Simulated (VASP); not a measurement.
**VASP on IrCl2: levels and jobs varied**

Aim: see what IrCl2 gives as the level of theory, the job and the settings change. The steps: rough relaxation of the start cell, second relaxation, reference run, full relaxation (PBEsol, cell expanded, through ASE) and full relaxation (PBE + TS/HI + U, atoms displaced, through ASE). The cell is generated by rule, not measured, and may not be a known phase.

Main program and level: VASP 6.6.1; PBE, no spin polarisation; plane waves and PAW (Ir, Cl), in the first sound run; inputs show where later runs differ.

**1. Starting point**

Before any relaxation, the start is as follows. It takes space group P4/mmm (No. 123, tetragonal). Conventional cell: a = 3.191 Å, b = 3.191 Å, c = 6.703 Å, α = 90.00°, β = 90.00°, γ = 90.00°. Ir has 2 Cl at 1.66 Å nearest. Nearest to Cl lie 1 Ir at 1.66 Å. Farther neighbours and most contacts between anions are not listed.

As a file:

```xyz
3
Lattice="3.1912 0.0000 0.0000 0.0000 3.1912 0.0000 0.0000 0.0000 6.7033" Properties=species:S:1:pos:R:3 pbc="T T T"
Ir    1.5956    1.5956    0.0000
Cl    1.5956    1.5956    1.6638
Cl    1.5956    1.5956    5.0396
```

**2. Rough relaxation of the start cell**

The start is only an estimate, so a cheap relaxation brings it near a minimum before any careful run. PBE, the usual starting point, adds the gradient of the density.

The input, INCAR:

```
SYSTEM = IrCl2
PREC = Normal
ENCUT = 400
EDIFF = 1E-05
NELM = 60
ISMEAR = -1
SIGMA = 0.05
LREAL = .FALSE.
ALGO = Fast
GGA = PE
NBANDS = 17
LORBIT = 11
LWAVE = .FALSE.
LCHARG = .FALSE.
IBRION = 2
NSW = 40
ISIF = 3
EDIFFG = -0.04
```

The input, POSCAR:

```
IrCl2
1.0
    3.1911837800      0.0000000000      0.0000000000
    0.0000000000      3.1911837800      0.0000000000
    0.0000000000      0.0000000000      6.7033176600
Ir Cl
1 2
Direct
    0.5000000000      0.5000000000      0.0000000000
    0.5000000000      0.5000000000      0.2481988400
    0.5000000000      0.5000000000      0.7518011600
```

The input, KPOINTS:

```
Automatic mesh
0
Gamma
5 5 3
0 0 0
```

Potentials, in the order of the species: Ir and Cl (PBE family, release 64).

Command:

```sh
mpirun -np 1 vasp_std
```

The program printed:

```text
[banner, memory and clock lines left out]
running    1 mpi-ranks, on    1 nodes
[...]
LDA part: xc-table for (Slater+PW92), standard interpolation
 POSCAR, INCAR and KPOINTS ok, starting setup
[...]
entering main loop
       N       E                     dE             d eps       ncg     rms          rms(c)
DAV:   1     0.192191680996E+03    0.19219E+03   -0.92442E+03   408   0.964E+02
DAV:   2     0.155059295938E+02   -0.17669E+03   -0.17004E+03   447   0.278E+02
DAV:   3     0.207150473545E+01   -0.13434E+02   -0.13312E+02   507   0.829E+01
DAV:   4     0.184231208919E+01   -0.22919E+00   -0.22886E+00   550   0.125E+01
[...]
RMM:  11     0.279291467760E+01   -0.96219E-05   -0.94466E-04   445   0.223E-01    0.180E-01
RMM:  12     0.279291853977E+01    0.38622E-05   -0.18049E-04   408   0.952E-02    0.868E-02
RMM:  13     0.279291591978E+01   -0.26200E-05   -0.42750E-05   325   0.458E-02
   1 F= 0.27929159E+01 E0= 0.28044763E+01  d E =0.279292E+01
[...]
|     The electronic self-consistency was not achieved in the given           |
[... from here on, the cycles between the ionic steps are left out ...]
   2 F= 0.37831659E+04 E0= 0.37831731E+04  d E =0.378037E+04
[...]
|     The electronic self-consistency was not achieved in the given           |
   4 F= 0.19538442E+03 E0= 0.19539564E+03  d E =0.192592E+03
   7 F= 0.16281178E+03 E0= 0.16283562E+03  d E =0.160019E+03
  10 F= 0.16265790E+03 E0= 0.16268160E+03  d E =0.159865E+03
  13 F= 0.16265616E+03 E0= 0.16267986E+03  d E =0.159863E+03
  16 F= 0.19297661E+01 E0= 0.19514819E+01  d E =-.160726E+03
  19 F= -.85552304E+01 E0= -.85359439E+01  d E =-.171211E+03
  22 F= -.92228777E+01 E0= -.92029027E+01  d E =-.171879E+03
  25 F= -.54848626E+01 E0= -.54636913E+01  d E =-.168141E+03
  28 F= -.11441742E+02 E0= -.11415127E+02  d E =-.174098E+03
  31 F= -.11502088E+02 E0= -.11475753E+02  d E =-.603461E-01
  34 F= -.11567204E+02 E0= -.11541277E+02  d E =-.125462E+00
  37 F= -.11784609E+02 E0= -.11766258E+02  d E =-.217404E+00
  39 F= -.11797371E+02 E0= -.11782065E+02  d E =-.230167E+00
  40 F= -.11798021E+02 E0= -.11782417E+02  d E =-.230817E+00
[...]
```

The job ended after 2.1 min (1 MPI rank of Intel Xeon Platinum 8259CL at 2.50GHz (Skylake/Cascade Lake), shared host; peak memory 0.14 GiB).

The logs omit lines about the potential files and the build; timing stands in the text.

OUTCAR, selected parts (step 2):

```text
 k-point     1 :       0.0000    0.0000    0.0000
  band No.  band energies     occupation
    ...
      6      -2.1160      2.00000
      7      -0.5787      2.00000
      8      -0.5787      2.00000
      9       1.1020      2.00000
     10       1.1020      2.00000
     11       2.0740      0.05386
     12       2.7161      0.00000
     13       2.7161      0.00000
     14       5.0923      0.00000
     15       8.8898      0.00000
    ...

  Total        0.1689889      0.1689889      0.7682775      0.0000000     -0.0000000      0.0000000
  in kB        3.4847046      3.4847046     15.8425768      0.0000000     -0.0000000      0.0000000
  external PRESSURE =       7.6039954 kB  Pullay stress =       0.0000000 kB

 POSITION                                       TOTAL-FORCE (eV/Angst)
 -----------------------------------------------------------------------------------
      1.44691      1.44691      0.00000         0.000000     -0.000000      0.000000
      1.44691      1.44691      2.19300        -0.000000      0.000000      0.453042
      1.44691      1.44691      7.08511         0.000000     -0.000000     -0.453042
 -----------------------------------------------------------------------------------
    total drift:                                0.000000      0.000000     -0.000000

  FREE ENERGIE OF THE ION-ELECTRON SYSTEM (eV)
  ---------------------------------------------------
  free  energy   TOTEN  =       -11.7980213932 eV

  energy  without entropy=      -11.7668135887  energy(sigma->0) =      -11.78241749

[... 19 further parts left out ...]
[key lines of the parts left out:]
E-fermi :   1.8946
```

CONTCAR:

```
IrCl2
   1.00000000000000
     2.8938210488676575   -0.0000000000000000    0.0000000000000000
    -0.0000000000000000    2.8938210488676575    0.0000000000000000
    -0.0000000000000000    0.0000000000000000    9.2781105682812619
  Ir              Cl
     1     2
Direct
     0.5000000000000000    0.5000000000000000    0.0000000000000000
     0.5000000000000000    0.5000000000000000    0.2363633040891805
     0.5000000000000000    0.5000000000000000    0.7636366959108195
```

The relaxation used up its NSW steps before forces and stress met EDIFFG.

The next step goes on from the cell that it reached.

**3. Second relaxation**

A relaxation keeps the plane waves of the cell it began with, so it is repeated from the new cell, on a basis made for it. The mesh changes with the cell too.

INCAR is that of step 2.

The input, POSCAR:

```
IrCl2
1.0
    2.8938210489      0.0000000000      0.0000000000
    0.0000000000      2.8938210489      0.0000000000
    0.0000000000      0.0000000000      9.2781105683
Ir Cl
1 2
Direct
    0.5000000000      0.5000000000      0.0000000000
    0.5000000000      0.5000000000      0.2363633041
    0.5000000000      0.5000000000      0.7636366959
```

The input, KPOINTS:

```
Automatic mesh
0
Gamma
6 6 2
0 0 0
```

Command:

```sh
mpirun -np 1 vasp_std
```

The program printed:

```text
[... set-up lines as in an earlier step ...]
 entering main loop
       N       E                     dE             d eps       ncg     rms          rms(c)
DAV:   1     0.162520043590E+03    0.16252E+03   -0.86834E+03   680   0.939E+02
DAV:   2    -0.637015650904E+00   -0.16316E+03   -0.15683E+03   833   0.263E+02
DAV:   3    -0.128014649589E+02   -0.12164E+02   -0.12016E+02   790   0.743E+01
DAV:   4    -0.130123393696E+02   -0.21087E+00   -0.21054E+00   929   0.117E+01
DAV:   5    -0.130168843022E+02   -0.45449E-02   -0.45443E-02   886   0.160E+00    0.158E+01
RMM:   6    -0.127085527256E+02    0.30833E+00   -0.37725E+00   683   0.161E+01    0.111E+01
RMM:   7    -0.120971395297E+02    0.61141E+00   -0.75753E-01   680   0.912E+00    0.600E+00
RMM:   8    -0.119087621023E+02    0.18838E+00   -0.34307E-01   680   0.507E+00    0.880E-01
RMM:   9    -0.119154144045E+02   -0.66523E-02   -0.10573E-01   758   0.221E+00    0.329E-01
RMM:  10    -0.119157027685E+02   -0.28836E-03   -0.15429E-02   721   0.726E-01    0.209E-01
RMM:  11    -0.119151967601E+02    0.50601E-03   -0.35045E-03   681   0.454E-01    0.138E-01
RMM:  12    -0.119152837910E+02   -0.87031E-04   -0.13065E-03   779   0.233E-01    0.790E-02
RMM:  13    -0.119152515015E+02    0.32290E-04   -0.12326E-04   666   0.781E-02    0.508E-02
RMM:  14    -0.119152358267E+02    0.15675E-04   -0.14725E-04   646   0.906E-02    0.167E-02
RMM:  15    -0.119152302719E+02    0.55548E-05   -0.27684E-05   502   0.609E-02
   1 F= -.11915230E+02 E0= -.11900294E+02  d E =-.119152E+02
 curvature:   0.00 expect dE= 0.000E+00 dE for cont linesearch  0.000E+00
 trial: gam= 0.00000 g(F)=  0.582E-03 g(S)=  0.553E-02 ort = 0.000E+00 (trialstep = 0.100E+01)
 search vector abs. value=  0.611E-02
 bond charge predicted
       N       E                     dE             d eps       ncg     rms          rms(c)
DAV:   1    -0.119519220765E+02   -0.36686E-01   -0.10048E+00   818   0.956E+00    0.124E+00
RMM:   2    -0.119220187755E+02    0.29903E-01   -0.64559E-02   680   0.219E+00    0.651E-01
RMM:   3    -0.119187480346E+02    0.32707E-02   -0.23830E-02   680   0.109E+00    0.476E-01
RMM:   4    -0.119156574261E+02    0.30906E-02   -0.10379E-02   681   0.941E-01    0.298E-01
RMM:   5    -0.119157809068E+02   -0.12348E-03   -0.22177E-03   683   0.460E-01    0.101E-01
RMM:   6    -0.119158091231E+02   -0.28216E-04   -0.14029E-03   701   0.263E-01    0.421E-02
RMM:   7    -0.119158174975E+02   -0.83743E-05   -0.22396E-04   693   0.136E-01    0.311E-02
RMM:   8    -0.119158163873E+02    0.11102E-05   -0.58244E-05   610   0.541E-02
   2 F= -.11915816E+02 E0= -.11900403E+02  d E =-.586115E-03
[...]
3 F= -.11916944E+02 E0= -.11901747E+02  d E =-.171397E-02
[...]
4 F= -.11917488E+02 E0= -.11902155E+02  d E =-.543499E-03
 trial-energy change:   -0.000543  1 .order   -0.000529   -0.003234    0.002177
 step:   0.5435(harm=  0.5435)  dis= 0.00042  next Energy=   -11.917911 (dE=-0.967E-03)
 bond charge predicted
       N       E                     dE             d eps       ncg     rms          rms(c)
DAV:   1    -0.119214756660E+02   -0.39842E-02   -0.12352E-01   722   0.276E+00    0.355E-01
RMM:   2    -0.119185054712E+02    0.29702E-02   -0.48973E-03   680   0.613E-01    0.163E-01
RMM:   3    -0.119181840953E+02    0.32138E-03   -0.18529E-03   680   0.291E-01    0.108E-01
RMM:   4    -0.119179383471E+02    0.24575E-03   -0.63857E-04   680   0.237E-01    0.640E-02
RMM:   5    -0.119179316653E+02    0.66817E-05   -0.13639E-04   671   0.113E-01    0.241E-02
RMM:   6    -0.119179334350E+02   -0.17697E-05   -0.62445E-05   633   0.576E-02
   5 F= -.11917933E+02 E0= -.11902657E+02  d E =-.989196E-03
 curvature:  -0.44 expect dE=-0.836E-05 dE for cont linesearch -0.540E-06
 trial: gam= 0.02971 g(F)=  0.112E-04 g(S)=  0.762E-05 ort = 0.841E-04 (trialstep = 0.836E+00)
 search vector abs. value=  0.290E-04
 reached required accuracy - stopping structural energy minimisation
```

It took 19 s on 1 MPI rank; peak memory 0.13 GiB.

OUTCAR, selected parts (step 3):

```text
  LATTYP: Found a simple tetragonal cell.
 ALAT       =     2.8938210489
 C/A-ratio  =     3.2061797919

The static configuration has the point symmetry D_4h.

 Found     20 irreducible k-points:

   k-points           NKPTS =     20   k-points in BZ     NKDIM =     20   number of bands    NBANDS=     17

   dimension x,y,z NGX =    14 NGY =   14 NGZ =   48
   dimension x,y,z NGXF=    28 NGYF=   28 NGZF=   96

   ENCUT  =  400.0 eV  29.40 Ry    5.42 a.u.   4.72  4.72 15.13*2*pi/ulx,y,z

   NELECT =      23.0000    total number of electrons

 E-fermi :   1.7761

 k-point     1 :       0.0000    0.0000    0.0000
  band No.  band energies     occupation
    ...
      6      -1.6589      2.00000
      7      -0.7133      2.00000
      8      -0.7133      2.00000
      9       0.7851      2.00000
     10       0.7851      2.00000
     11       2.2655      0.00011
     12       2.5207      0.00000
     13       2.5207      0.00000
     14       4.9190      0.00000
     15       8.7151      0.00000
    ...

 k-point     2 :       0.1667    0.0000    0.0000
  band No.  band energies     occupation
    ...
      7      -1.4042      2.00000
      8      -0.6231      2.00000
      9      -0.2082      2.00000
     10       0.8999      2.00000
     11       1.7659      1.10134
     12       1.8962      0.16589
     13       2.5935      0.00000
     14       5.1931      0.00000
     15       8.8042      0.00000
     16       9.7469      0.00000
    ...

  Total        0.0118440      0.0118440      0.0139119      0.0000000     -0.0000000      0.0000000
  in kB        0.2408979      0.2408979      0.2829563      0.0000000     -0.0000000      0.0000000
  external PRESSURE =       0.2549174 kB  Pullay stress =       0.0000000 kB

  energy-cutoff  :      400.00
  volume of cell :       78.77
      direct lattice vectors                 reciprocal lattice vectors
     2.913245875  0.000000000  0.000000000     0.343259733  0.000000000  0.000000000
     0.000000000  2.913245875  0.000000000     0.000000000  0.343259733 -0.000000000
     0.000000000  0.000000000  9.281595173     0.000000000 -0.000000000  0.107740101

 POSITION                                       TOTAL-FORCE (eV/Angst)
 -----------------------------------------------------------------------------------
      1.45662      1.45662      0.00000         0.000000      0.000000     -0.000000
      1.45662      1.45662      2.19547         0.000000      0.000000      0.010785
      1.45662      1.45662      7.08612         0.000000     -0.000000     -0.010785
 -----------------------------------------------------------------------------------
    total drift:                                0.000000     -0.000000     -0.000000

  FREE ENERGIE OF THE ION-ELECTRON SYSTEM (eV)
  ---------------------------------------------------
  free  energy   TOTEN  =       -11.9179334350 eV

  energy  without entropy=      -11.8873797902  energy(sigma->0) =      -11.90265661

 reached required accuracy - stopping structural energy minimisation

 total charge
# of ion       s       p       d       tot
------------------------------------------
    1        0.625   0.514   6.881   8.020
    2        1.620   3.436   0.000   5.056
    3        1.620   3.436   0.000   5.056
--------------------------------------------------
tot          3.866   7.386   6.881  18.133

[... 1 part as in an earlier step ...]

[... 7 further parts left out ...]
```

CONTCAR:

```
IrCl2
   1.00000000000000
     2.9132458749675045    0.0000000000000000    0.0000000000000000
     0.0000000000000000    2.9132458749675045    0.0000000000000000
     0.0000000000000000    0.0000000000000000    9.2815951726650958
  Ir              Cl
     1     2
Direct
     0.5000000000000000    0.5000000000000000    0.0000000000000000
     0.5000000000000000    0.5000000000000000    0.2365403885551415
     0.5000000000000000    0.5000000000000000    0.7634596114448585
```

This run has no spin polarisation, although Ir can carry a moment. Its electron count is odd, so without a moment it is a metal by construction. The k-mesh is coarse for a metal. The bonds form layers, held to each other by dispersion, which PBE lacks, so the spacing between them is unreliable. LASPH is off, so gradient terms of the non-spherical density inside the spheres are left out; for open d or f shells this can shift gaps and moments. This relaxation is a rough one on cheap settings, only to bring the start near its minimum. The run keeps the 16 symmetry operations of its start, so it cannot find a distortion of lower symmetry.

Relaxation path:

| step | energy less that of the first step (eV) | largest force (eV/Å) | pressure (GPa) | volume (Å³) |
| --- | --- | --- | --- | --- |
| 1 | 0.0000 | 0.0777 | 0.69 | 77.70 |
| 2 | -0.0006 | 0.1863 | -0.53 | 78.96 |
| 3 | -0.0017 | 0.0638 | -0.04 | 78.38 |
| 4 | -0.0023 | 0.0658 | -0.02 | 79.03 |
| 5 | -0.0027 | 0.0108 | 0.03 | 78.77 |

| conventional cell, symmetrised | before | after | change |
| --- | --- | --- | --- |
| a (Å) | 2.894 | 2.913 | +0.7 % |
| b (Å) | 2.894 | 2.913 | +0.7 % |
| c (Å) | 9.278 | 9.282 | +0.0 % |
| volume (Å³/atom) | 25.90 | 26.26 | +1.4 % |

Final coordinates:

```cif
data_structure
_symmetry_space_group_name_H-M 'P 1'
_symmetry_Int_Tables_number 1
_cell_length_a 2.9132
_cell_length_b 2.9132
_cell_length_c 9.2816
_cell_angle_alpha 90.000
_cell_angle_beta 90.000
_cell_angle_gamma 90.000
_cell_volume 78.77
loop_
_atom_site_label
_atom_site_type_symbol
_atom_site_fract_x
_atom_site_fract_y
_atom_site_fract_z
_atom_site_occupancy
Ir1 Ir 0.50000 0.50000 0.00000 1
Cl2 Cl 0.50000 0.50000 0.23654 1
Cl3 Cl 0.50000 0.50000 0.76346 1
```

This step gave:

| Item | Value |
| --- | --- |
| electrons | 23 |
| bands | 17 |
| irreducible k-points | 20 |
| symmetry operations | 16 |
| free energy (TOTEN) | -11.92 eV |
| energy at zero smearing | -11.90 eV |
| Fermi energy | 1.776 eV |
| pressure | 0.02549 GPa |
| metallic | yes |
| SCF cycles over all ionic steps | 43 |

It ends with a largest force of 0.011 eV/Å and a pressure of 0.03 GPa.

(Part 1 of 3 ends here.)

[Lines on the potential files, build, host, timing and source positions are cut from VASP's logs without a mark.]

[Logs are printed without paths, hosts, clocks, repeated set-up lines and the standing remarks that a program may print on its own settings, such as how far it seeks lower states.]

[Hosts, paths, dates, database ids (printed as entryN), source tags and the programs' standing remarks are cut or masked in the printed files.]

[A measured line is paired with the nearest computed mode of its activity, which favours agreement.]

[In band tables of VASP the shares of atoms and orbitals are scaled to a sum of 1 inside the atoms' spheres.]
